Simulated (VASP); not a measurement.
# PmTe (Pm-3m) in VASP: a series of runs

Aim: see how the results for PmTe move with the level of theory and the settings. Levels: PBEsol+U, PBEsol. Tasks: single point.

Everything below comes from runs of VASP 6.6.1. Logs are shortened: lines on timing, memory, paths and dates and some standing lists are left out, and cuts for length are marked.

## (1) Starting point

Symmetry: Pm-3m, No. 221, cubic system. Conventional cell: a = 3.763 Å, b = 3.763 Å, c = 3.763 Å, α = 90.00°, β = 90.00°, γ = 90.00°. Pm (site symmetry m-3m) is surrounded by 8 Te at 3.26 Å. Around Te (site symmetry m-3m) lie 8 Pm at 3.26 Å.

The cell comes from a database or a generator and needn't be the stable form of this composition.

## (2) Single point, PBEsol+U

Input file INCAR:

```
PREC = Accurate ; ENCUT = 520
EDIFF = 1E-6 ; ISMEAR = 0
SIGMA = 0.05 ; LREAL = F
LASPH = T ; NELM = 100
ALGO = Normal ; ISIF = 2
LWAVE = F ; LCHARG = F
LMAXMIX = 6 ; LDAU = T
LDAUTYPE = 2 ; LDAUL = 3 -1
LDAUU = 5 0 ; LDAUJ = 0 0
LDAUPRINT = 1 ; GGA = PS
NBANDS = 18
```

Input file KPOINTS:

```
regular mesh
0
Gamma
  5 5 5
```

Input file POSCAR:

```
PmTe
1.0
    3.7629149800      0.0000000000      0.0000000000
    0.0000000000      3.7629149800      0.0000000000
    0.0000000000      0.0000000000      3.7629149800
Pm Te
1 1
Direct
    0.0000000000      0.0000000000      0.0000000000
    0.5000000000      0.5000000000      0.5000000000
```

Potentials or basis: VASP PAW PBE potentials, release 64 (Pm, Te).

Launch:

```sh
> cat potpaw_PBE.64/Pm/POTCAR potpaw_PBE.64/Te/POTCAR > POTCAR
> mpirun -np 1 vasp_std > vasp.out
```

OUTCAR:

```text
PREC = Accurate
   ENCUT = 520
   EDIFF = 1E-6
   ISMEAR = 0
   LREAL = F
   LASPH = T
   NELM = 100
   ISIF = 2
   GGA = PS

 ion  position               nearest neighbor table
   1  0.000  0.000  0.000-   2 3.26   2 3.26   2 3.26   2 3.26   2 3.26   2 3.26   2 3.26   2 3.26

   2  0.500  0.500  0.500-   1 3.26   1 3.26   1 3.26   1 3.26   1 3.26   1 3.26   1 3.26   1 3.26

  LATTYP: Found a simple cubic cell.
 ALAT       =     3.7629149800

  Lattice vectors:

 A1 = (   3.7629149800,   0.0000000000,   0.0000000000)
 A2 = (   0.0000000000,   3.7629149800,   0.0000000000)
 A3 = (   0.0000000000,   0.0000000000,   3.7629149800)

Analysis of symmetry for initial positions (statically):
=====================================================================
 Subroutine PRICEL returns:
 Original cell was already a primitive cell.

 Routine SETGRP: Setting up the symmetry group for a
 simple cubic supercell.

 Subroutine GETGRP returns: Found 48 space group operations
 (whereof 48 operations were pure point group operations)
 out of a pool of 48 trial point group operations.

The static configuration has the point symmetry O_h .

Analysis of symmetry for dynamics (positions and initial velocities):
=====================================================================
 Subroutine PRICEL returns:
 Original cell was already a primitive cell.

 Routine SETGRP: Setting up the symmetry group for a
 simple cubic supercell.

 Subroutine GETGRP returns: Found 48 space group operations
 (whereof 48 operations were pure point group operations)
 out of a pool of 48 trial point group operations.

The dynamic configuration has the point symmetry O_h .

 Subroutine INISYM returns: Found 48 space group operations
 (whereof 48 operations are pure point group operations),
 and found     1 'primitive' translations

----------------------------------------------------------------------------------------

                                     Primitive cell

  volume of cell :      53.2811

  direct lattice vectors                    reciprocal lattice vectors
     3.762914980  0.000000000  0.000000000     0.265751420  0.000000000  0.000000000
     0.000000000  3.762914980  0.000000000     0.000000000  0.265751420  0.000000000
     0.000000000  0.000000000  3.762914980     0.000000000  0.000000000  0.265751420

  length of vectors
     3.762914980  3.762914980  3.762914980     0.265751420  0.265751420  0.265751420

  position of ions in fractional coordinates (direct lattice)
     0.000000000  0.000000000  0.000000000
     0.500000000  0.500000000  0.500000000

  ion indices of the primitive-cell ions
   primitive index   ion index
                 1           1
                 2           2

----------------------------------------------------------------------------------------

 KPOINTS: regular mesh

Automatic generation of k-mesh.
 Grid dimensions read from file:
 generate k-points for:    5    5    5

 Generating k-lattice:

  Cartesian coordinates                     Fractional coordinates (reciprocal lattice)
     0.053150284  0.000000000  0.000000000     0.200000000  0.000000000  0.000000000
     0.000000000  0.053150284  0.000000000     0.000000000  0.200000000  0.000000000
     0.000000000  0.000000000  0.053150284     0.000000000  0.000000000  0.200000000

  Length of vectors
     0.053150284  0.053150284  0.053150284

  Shift w.r.t. Gamma in fractional coordinates (k-lattice)
     0.000000000  0.000000000  0.000000000

 Subroutine IBZKPT returns following result:
 ===========================================

 Found     10 irreducible k-points:

 Following reciprocal coordinates:
            Coordinates               Weight
  0.000000  0.000000  0.000000      1.000000
  0.200000  0.000000  0.000000      6.000000
  0.400000  0.000000  0.000000      6.000000
  0.200000  0.200000  0.000000     12.000000
  0.400000  0.200000  0.000000     24.000000
  0.400000  0.400000  0.000000     12.000000
  0.200000  0.200000  0.200000      8.000000
  0.400000  0.200000  0.200000     24.000000
  0.400000  0.400000  0.200000     24.000000
  0.400000  0.400000  0.400000      8.000000
   k-points           NKPTS =     10   k-points in BZ     NKDIM =     10   number of bands    NBANDS=     18
   number of dos      NEDOS =    301   number of ions     NIONS =      2
   total plane-waves  NPLWV =  21952
   dimension x,y,z NGX =    28 NGY =   28 NGZ =   28
   dimension x,y,z NGXF=    56 NGYF=   56 NGZF=   56
   ions per type =               1   1
   NGX,Y,Z   is equivalent  to a cutoff of  12.37, 12.37, 12.37 a.u.
   NGXF,Y,Z  is equivalent  to a cutoff of  24.74, 24.74, 24.74 a.u.
 SYSTEM =  unknown system
   PREC   = accura    normal or accurate (medium, high low for compatibility)
   ISTART =      0    job   : 0-new  1-cont  2-samecut
   ICHARG =      2    charge: 1-file 2-atom 10-const
   ISPIN  =      1    spin polarized calculation?
   LNONCOLLINEAR =      F non collinear calculations
   LSORBIT =      F    spin-orbit coupling
   LASPH  =      T    aspherical Exc in radial PAW
   ENCUT  =  520.0 eV  38.22 Ry    6.18 a.u.   7.00  7.00  7.00*2*pi/ulx,y,z
   NELM   =    100;   NELMIN=  2; NELMDL= -5     # of ELM steps
   EDIFF  = 0.1E-05   stopping-criterion for ELM
   LREAL  =      F    real-space projection
   EDIFFG = 0.1E-04   stopping-criterion for IOM
   NSW    =      0    number of steps for IOM
   IBRION =     -1    ionic relax: 0-MD 1-quasi-New 2-CG
   NFREE  =      0    steps in history (QN), initial steepest desc. (CG)
   ISIF   =      2    stress and relaxation
   ISYM   =      2    0-nonsym 1-usesym 2-fastsym
   POTIM  = 0.5000    time-step for ionic-motion
   TEBEG  =    0.0;   TEEND  =   0.0 temperature during run
   PSTRESS=    0.0 pullay stress
   NELECT =      21.0000    total number of electrons
   NUPDOWN=      -1.0000    fix difference up-down
   EMIN   =  10.00;   EMAX   =-10.00  energy-range for DOS
   EFERMI =   0.00;   METHOD = LEGACY
   ISMEAR =     0;   SIGMA  =   0.05  broadening in eV -4-tet -1-fermi 0-gaus
   EFERMI_NEDOS =   21; number of points for ismear=-14 and -15
   IALGO  =     38    algorithm
   IMIX   =      4    mixing-type and parameters
     AMIX     =   0.40;   BMIX     =  1.00
     AMIX_MAG =   1.60;   BMIX_MAG =  1.00
  volume/ion in A,a.u.               =      26.64       179.78
  Fermi-wavevector in a.u.,A,eV,Ry     =   1.200301  2.268240 19.602222  1.440723
  Thomas-Fermi vector in A             =   2.336141
   LORBIT       =      0    0 simple, 1 ext, 2 COOP (PROOUT), +10 PAW based schemes
 LDA+U is selected, type is set to LDAUTYPE =  2
   angular momentum for each species LDAUL =     3   -1
   U (eV)           for each species LDAUU =   5.0  0.0
   J (eV)           for each species LDAUJ =   0.0  0.0
   GGA     = PS    functional components
   LHFCALC =     F    Hartree Fock is set to
   AEXX    =    0.0000 exact exchange contribution
   IVDW    =     0    specifies the selected vdW correction
   LEPSILON=     F    determine dielectric tensor
   LRPA    =     F    only Hartree local field effects (RPA)
 non-spin polarized calculation
 Gauss-broadening in eV      SIGMA  =   0.05
  energy-cutoff  :      520.00
  volume of cell :       53.28
 maximum number of plane-waves:      1445
 NGX is ok and might be reduce to    28
   NGX = 13   NGY = 13   NGZ = 13

atom =   1  type =  1  l = 3

 onsite density matrix

spin component  1

  0.4589 -0.0000  0.3539  0.0000  0.0000  0.0000 -0.0000
 -0.0000  0.0149 -0.0000 -0.0000 -0.0000  0.0000  0.0000
  0.3539 -0.0000  0.2761 -0.0000  0.0000  0.0000 -0.0000
  0.0000 -0.0000 -0.0000  0.7330  0.0000 -0.0000  0.0000
  0.0000 -0.0000  0.0000  0.0000  0.2761 -0.0000 -0.3539
  0.0000  0.0000  0.0000 -0.0000 -0.0000  0.0019  0.0000
 -0.0000  0.0000 -0.0000  0.0000 -0.3539  0.0000  0.4589

spin component  2

  0.4589 -0.0000  0.3539  0.0000  0.0000  0.0000 -0.0000
 -0.0000  0.0149 -0.0000 -0.0000 -0.0000  0.0000  0.0000
  0.3539 -0.0000  0.2761 -0.0000  0.0000  0.0000 -0.0000
  0.0000 -0.0000 -0.0000  0.7330  0.0000 -0.0000  0.0000
  0.0000 -0.0000  0.0000  0.0000  0.2761 -0.0000 -0.3539
  0.0000  0.0000  0.0000 -0.0000 -0.0000  0.0019  0.0000
 -0.0000  0.0000 -0.0000  0.0000 -0.3539  0.0000  0.4589

 occupancies and eigenvectors

  o =  0.0019  v =  0.0000  0.0000  0.0000  0.0000 -0.0138  0.9998 -0.0107  0.0000  0.0000  0.0000  0.0000  0.0000  0.0000  0.0000      0.0000  0.0000  0.0000  0.0000  0.0000  0.0000  0.0000  0.0000  0.0000  0.0000  0.0000  0.0000  0.0000  0.0000
  o =  0.0019  v =  0.0000  0.0000  0.0000  0.0000  0.0000  0.0000  0.0000  0.0000  0.0000  0.0000  0.0000 -0.0138  0.9998 -0.0107      0.0000  0.0000  0.0000  0.0000  0.0000  0.0000  0.0000  0.0000  0.0000  0.0000  0.0000  0.0000  0.0000  0.0000
  o =  0.0019  v =  0.0000  0.0000  0.0000  0.0000  0.0000  0.0000  0.0000  0.6124  0.0000 -0.7906 -0.0000 -0.0000 -0.0000  0.0000      0.0000  0.0000  0.0000  0.0000  0.0000  0.0000  0.0000  0.0000  0.0000  0.0000  0.0000  0.0000  0.0000  0.0000
  o =  0.0019  v =  0.6124  0.0000 -0.7906 -0.0000 -0.0000 -0.0000  0.0000  0.0000  0.0000  0.0000  0.0000  0.0000  0.0000  0.0000      0.0000  0.0000  0.0000  0.0000  0.0000  0.0000  0.0000  0.0000  0.0000  0.0000  0.0000  0.0000  0.0000  0.0000
  o =  0.0019  v =  0.0000  0.0000 -0.0000 -0.0000 -0.7904 -0.0175 -0.6123  0.0000  0.0000  0.0000  0.0000  0.0000  0.0000  0.0000      0.0000  0.0000  0.0000  0.0000  0.0000  0.0000  0.0000  0.0000  0.0000  0.0000  0.0000  0.0000  0.0000  0.0000
  o =  0.0019  v =  0.0000  0.0000  0.0000  0.0000  0.0000  0.0000  0.0000  0.0000  0.0000 -0.0000 -0.0000 -0.7904 -0.0175 -0.6123      0.0000  0.0000  0.0000  0.0000  0.0000  0.0000  0.0000  0.0000  0.0000  0.0000  0.0000  0.0000  0.0000  0.0000
  o =  0.0149  v =  0.0000  1.0000  0.0000 -0.0000  0.0000 -0.0000  0.0000  0.0000  0.0000  0.0000  0.0000  0.0000  0.0000  0.0000      0.0000  0.0000  0.0000  0.0000  0.0000  0.0000  0.0000  0.0000  0.0000  0.0000  0.0000  0.0000  0.0000  0.0000
  o =  0.0149  v =  0.0000  0.0000  0.0000  0.0000  0.0000  0.0000  0.0000  0.0000  1.0000  0.0000 -0.0000  0.0000 -0.0000  0.0000      0.0000  0.0000  0.0000  0.0000  0.0000  0.0000  0.0000  0.0000  0.0000  0.0000  0.0000  0.0000  0.0000  0.0000
  o =  0.7330  v =  0.0000  0.0000  0.0000  0.0000  0.0000  0.0000  0.0000  0.0000 -0.0000 -0.0000  0.7448  0.4086 -0.0000 -0.5275      0.0000  0.0000  0.0000  0.0000  0.0000  0.0000  0.0000  0.0000  0.0000  0.0000  0.0000  0.0000  0.0000  0.0000
  o =  0.7330  v =  0.0000 -0.0000 -0.0000  0.7448  0.4086 -0.0000 -0.5275  0.0000  0.0000  0.0000  0.0000  0.0000  0.0000  0.0000      0.0000  0.0000  0.0000  0.0000  0.0000  0.0000  0.0000  0.0000  0.0000  0.0000  0.0000  0.0000  0.0000  0.0000
  o =  0.7330  v =  0.0000 -0.0000  0.0000  0.6673 -0.4561 -0.0000  0.5888  0.0000  0.0000  0.0000  0.0000  0.0000  0.0000  0.0000      0.0000  0.0000  0.0000  0.0000  0.0000  0.0000  0.0000  0.0000  0.0000  0.0000  0.0000  0.0000  0.0000  0.0000
  o =  0.7330  v = -0.7906  0.0000 -0.6124 -0.0000 -0.0000 -0.0000  0.0000  0.0000  0.0000  0.0000  0.0000  0.0000  0.0000  0.0000      0.0000  0.0000  0.0000  0.0000  0.0000  0.0000  0.0000  0.0000  0.0000  0.0000  0.0000  0.0000  0.0000  0.0000
  o =  0.7330  v =  0.0000  0.0000  0.0000  0.0000  0.0000  0.0000  0.0000  0.0000 -0.0000  0.0000  0.6673 -0.4561 -0.0000  0.5888      0.0000  0.0000  0.0000  0.0000  0.0000  0.0000  0.0000  0.0000  0.0000  0.0000  0.0000  0.0000  0.0000  0.0000
  o =  0.7330  v =  0.0000  0.0000  0.0000  0.0000  0.0000  0.0000  0.0000 -0.7906  0.0000 -0.6124 -0.0000 -0.0000 -0.0000  0.0000      0.0000  0.0000  0.0000  0.0000  0.0000  0.0000  0.0000  0.0000  0.0000  0.0000  0.0000  0.0000  0.0000  0.0000

 number of electron      21.0000029 magnetization

 Free energy of the ion-electron system (eV)
  ---------------------------------------------------
  ext. energy  EPLUGINS =         0.00000000
  ---------------------------------------------------
  free energy    TOTEN  =        -7.14731265 eV

  energy without entropy =       -7.13814723  energy(sigma->0) =       -7.14272994

 E-fermi :   8.5737     XC(G=0): -10.7834

 val. band max:        8.5732075185   @ k =   0.4000   0.4000   0.0000
 cond. band min:       8.5951380892   @ k =   0.2000   0.2000   0.2000
 fundamental gap:      0.0219305707
 Fermi energy:         8.5736901519

 k-point     1 :       0.0000    0.0000    0.0000
  band No.  band energies     occupation
      1     -29.3546      2.00000
      2      -9.8388      2.00000
      3      -9.8388      2.00000
      4      -9.8388      2.00000
      5      -3.9598      2.00000
      6       7.2244      2.00000
[... 187 lines left out ...]
      5      -2.0643      2.00000
      6       3.8744      2.00000
[... 10 lines left out ...]
     17      11.8323      0.00000
     18      11.8323      0.00000

------------------------ aborting loop because EDIFF is reached ----------------------------------------

  FORCE on cell =-STRESS in cart. coord.  units (eV):
  Direction    XX          YY          ZZ          XY          YZ          ZX
  --------------------------------------------------------------------------------------
  -------------------------------------------------------------------------------------
  Total        0.8705973      0.8705973      0.8705973     -0.0000000      0.0000000      0.0000000
  in kB       26.1790975     26.1790975     26.1790975     -0.0000000      0.0000000      0.0000000
  external PRESSURE =      26.1790975 kB  Pullay stress =       0.0000000 kB

 VOLUME and BASIS-vectors are now :
 -----------------------------------------------------------------------------
  energy-cutoff  :      520.00
  volume of cell :       53.28
      direct lattice vectors                 reciprocal lattice vectors
     3.762914980  0.000000000  0.000000000     0.265751420  0.000000000  0.000000000
     0.000000000  3.762914980  0.000000000     0.000000000  0.265751420  0.000000000
     0.000000000  0.000000000  3.762914980     0.000000000  0.000000000  0.265751420

 POSITION                                       TOTAL-FORCE (eV/Angst)
 -----------------------------------------------------------------------------------
      0.00000      0.00000      0.00000         0.000000      0.000000      0.000000
      1.88146      1.88146      1.88146         0.000000      0.000000      0.000000
 -----------------------------------------------------------------------------------
    total drift:                               -0.000000      0.000000     -0.000000

  FREE ENERGIE OF THE ION-ELECTRON SYSTEM (eV)
  ---------------------------------------------------
  free  energy   TOTEN  =        -7.1473126507 eV

  energy  without entropy=       -7.1381472320  energy(sigma->0) =       -7.14272994
```

Wall time 15 s (1 thread of Intel Xeon Platinum 8259CL at 2.50GHz (Skylake/Cascade Lake), shared host); peak memory 0.17 GiB.

What came out:

| Item | Value |
| --- | --- |
| Free energy | -7.1473 eV |
| Pressure | 2.6 GPa |
| Band gap on the k mesh | none (metal or under the smearing width) |

Eigenvalues of the final occupation matrices:
```tsv
site	spin	trace	eigenvalues
site 1 f	1	2.22	0.00 0.00 0.00 0.01 0.73 0.73 0.73
site 1 f	2	2.22	0.00 0.00 0.00 0.01 0.73 0.73 0.73
```

Caveat: the PAW data sets were made with another functional, which shifts forces and pressure a little; U without spin polarisation on a metal has little footing; the U is typed as a test and isn't derived for this compound.

## (3) Single point, PBEsol, collinear spin, ferromagnetic start

Input file INCAR:

```
SYSTEM = PmTe
ALGO = Normal
EDIFF = 1E-6
ENCUT = 520
GGA = PS
ISIF = 2
ISMEAR = 0
ISPIN = 2
LASPH = .TRUE.
LCHARG = .FALSE.
LMAXMIX = 6
LORBIT = 11
LREAL = .FALSE.
LWAVE = .FALSE.
MAGMOM = 4 0
NELM = 120
PREC = Accurate
SIGMA = 0.05
```

Input file KPOINTS:

```
k-points
0
G
  5 5 5
  0 0 0
```

POSCAR is that of step 2.

Potentials or basis: VASP PAW PBE potentials, release 64 (Pm, Te).

Launch:

```sh
> cat potpaw_PBE.64/Pm/POTCAR potpaw_PBE.64/Te/POTCAR > POTCAR
> mpirun -np 1 vasp_std > vasp.out
```

Run time: 29 s. Hardware: 1 thread of Intel Xeon Platinum 8259CL at 2.50GHz (Skylake/Cascade Lake), shared host; peak memory 0.18 GiB.

It converged, with:

```yaml
Free_energy: -14.4391 eV
Pressure: 3.6 GPa
Band_gap_on_the_k_mesh: none (metal or under the smearing width)
Net_moment: 4.97 μB per cell
Site_moments: Pm +4.54; Te -0.09 μB
Valence_electrons_inside_the_program's_atomic_spheres: Pm 12.43; Te 3.51
```

Levels at points of the mesh, in eV from the Fermi level:
Spin up:
```
           k point  band 9  band 10  band 11  band 12  band 13  band 14  band 15  band 16
(0.00, 0.00, 0.00)   -1.12    -1.12    -0.37    -0.37    -0.37     0.33     0.64     0.64
```
Spin down:
| k point | band 5 | band 6 | band 7 | band 8 | band 9 | band 10 | band 11 | band 12 |
| --- | --- | --- | --- | --- | --- | --- | --- | --- |
| (0.00, 0.00, 0.00) | -12.39 | -0.92 | -0.92 | -0.92 | -0.19 | -0.19 | 2.61 | 3.15 |

Caveat: the magnetic or orbital state may not be the lowest; the PAW data sets were made with another functional, which shifts forces and pressure a little; spin-orbit coupling is left out, which moves the levels of the heavy elements; without U or exact exchange the f levels are misplaced, which can close gaps and shift moments and volumes.
